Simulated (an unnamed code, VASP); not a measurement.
## Two plane-wave programs on NbB5

```
CELL_PARAMETERS angstrom
4.22401 0.00000 0.00000
-2.11201 3.65810 0.00000
0.00000 0.00000 2.94217
ATOMIC_POSITIONS crystal
Nb 0.00000 0.00000 0.00000
B 0.00000 0.50000 0.50000
B 0.33333 0.66667 0.00000
B 0.66667 0.33333 0.00000
B 0.50000 0.00000 0.50000
B 0.50000 0.50000 0.50000
```

Change from the starting cell: species swapped into the SrCu5 type (P6/mmm, No. 191).

Alike in both runs: task relaxation of cell and atoms; functional PBE; k mesh 12 × 12 × 12; occupations gaussian, width 0.1 eV; no spin polarisation.

|  | VASP | unnamed code |
| --- | --- | --- |
| version | VASP 6.6.1 | unnamed code |
| potentials or method | VASP PAW PBE potentials, release 64 (Nb_sv, B) | scalar-relativistic, plane waves, PAW |
| plane-wave cutoff (eV) | 600 | 420 |
| valence electrons in the cell | 28 | 28 |

```tsv
	VASP	unnamed code	unnamed code less VASP
gap on the k mesh at the Fermi level, each at its own relaxed structure (eV)	none	none	-
relaxed volume (Å³/atom)	7.57	7.58	+0.012
relaxed cell length with the largest relative difference (Å)	4.225	4.228	+0.0031
```

A gap of «none» marks a metal or a gap that the smearing closes.

How long it took:

- unnamed code: 33 s of wall time on 1 thread of an Arm Neoverse V1, started by `dft run input.yaml --threads 1 --pin off --max-ram 2048MiB --backend cpu --events-out ev --progress --plain --runs-dir out`.

Each time is that of a single run on a shared host, so it is rough. The unnamed code's time covers its whole relaxation, of 4 steps. The unnamed code was a development build.
